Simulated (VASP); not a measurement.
All values below come from r2SCAN meta-GGA, VASP's PBE PAW potentials (set 64) (plane waves; VASP).

VASP input:

### KPOINTS
```
Regular mesh
0
G
  10 10 1
```

### INCAR
```
SYSTEM = Ir(100) slab
PREC = Normal; ENCUT = 400; LREAL = .FALSE.
LASPH = .TRUE.
EDIFF = 1E-6; NELM = 100; NELMIN = 4
ALGO = Normal; LMAXMIX = 6; LMIXTAU = .TRUE.
ISMEAR = 1; SIGMA = 0.1
METAGGA = R2SCAN
LWAVE = .FALSE.; LCHARG = .FALSE.; LORBIT = 11
LVHAR = .TRUE.
DIPOL = 0.5 0.5 0.5
LDIPOL = .TRUE.; IDIPOL = 3
```

File POSCAR:
```
Ir(100) slab
1.0
  2.7237367894   0.0000000000   0.0000000000
  0.0000000000   2.7237367894   0.0000000000
  0.0000000000   0.0000000000  26.6024990534
Ir
6
Cartesian
  0.0000000000   1.3618683947   8.5610844167
  1.3618683947   0.0000000000  10.3895799003
  0.0000000000   1.3618683947  12.3265245414
  1.3618683947   0.0000000000  14.2759745120
  0.0000000000   1.3618683947  16.2129191531
  1.3618683947   0.0000000000  18.0414146367
```

POTCAR, in this order: Ir (PBE.64 set). Program: vasp_std. Read from the step before: WAVECAR.

The run wrote:

OSZICAR:
```
       N       E                     dE             d eps       ncg     rms          rms(c)
DAV:   1    -0.311387288064E+03   -0.31139E+03   -0.25484E-04  2296   0.964E-02    0.513E-02
DAV:   2    -0.311388067713E+03   -0.77965E-03   -0.77183E-03  2544   0.591E-01    0.282E-01
DAV:   3    -0.311387245199E+03    0.82251E-03   -0.47741E-03  2544   0.482E-01    0.181E-02
DAV:   4    -0.311387252315E+03   -0.71160E-05   -0.42968E-05  1648   0.396E-02    0.540E-03
DAV:   5    -0.311387250116E+03    0.21991E-05   -0.36214E-06  1184   0.110E-02    0.403E-03
DAV:   6    -0.311387251215E+03   -0.10990E-05   -0.24669E-07   808   0.440E-03    0.392E-03
DAV:   7    -0.311387250695E+03    0.51931E-06   -0.17098E-07   792   0.375E-03
   1 F= -.31138725E+03 E0= -.31138778E+03  d E =0.157623E-02
```

File OUTCAR:
```
------------------------ aborting loop because EDIFF is reached ----------------------------------------
  FORCE on cell =-STRESS in cart. coord.  units (eV):
  Direction    XX          YY          ZZ          XY          YZ          ZX
  --------------------------------------------------------------------------------------
  Total       -3.9450769     -3.9450769     -0.3816854      0.0000000      0.0000000      0.0000000
  in kB      -32.0267847    -32.0267847     -3.0985853      0.0000000      0.0000000      0.0000000
  external PRESSURE =     -22.3840516 kB  Pullay stress =       0.0000000 kB
  volume of cell :      197.36
      direct lattice vectors                 reciprocal lattice vectors
     2.723736789  0.000000000  0.000000000     0.367142671  0.000000000  0.000000000
     0.000000000  2.723736789  0.000000000     0.000000000  0.367142671  0.000000000
     0.000000000  0.000000000 26.602499053     0.000000000  0.000000000  0.037590453
 POSITION                                       TOTAL-FORCE (eV/Angst)
 -----------------------------------------------------------------------------------
      0.00000      1.36187      8.56108        -0.000000      0.000000      0.033902
      1.36187      0.00000     10.38958         0.000000     -0.000000     -0.008774
      0.00000      1.36187     12.32652        -0.000000      0.000000      0.052665
      1.36187      0.00000     14.27597         0.000000      0.000000     -0.052665
      0.00000      1.36187     16.21292        -0.000000      0.000000      0.008774
      1.36187      0.00000     18.04141         0.000000      0.000000     -0.033902
 -----------------------------------------------------------------------------------
    total drift:                                0.000000      0.000000      0.000000
  FREE ENERGIE OF THE ION-ELECTRON SYSTEM (eV)
  ---------------------------------------------------
  free  energy   TOTEN  =      -311.3872506952 eV

  energy  without entropy=     -311.3888269214  energy(sigma->0) =     -311.38777610

 total charge

# of ion       s       p       d       tot
------------------------------------------
    1        0.661   0.526   6.957   8.143
    2        0.679   0.748   6.952   8.379
    3        0.669   0.718   6.952   8.338
    4        0.669   0.718   6.952   8.338
    5        0.679   0.748   6.952   8.379
    6        0.661   0.526   6.957   8.143
--------------------------------------------------
tot          4.018   3.983  41.721  49.722
```
(Selected blocks of OUTCAR.)

This is a static run: the electronic loop converged with the atoms held fixed, and forces of up to 0.053 eV/Å remain, so the slab is not fully relaxed.

The cell is a thin slab with vacuum, built from Ir (fcc): (100) face.
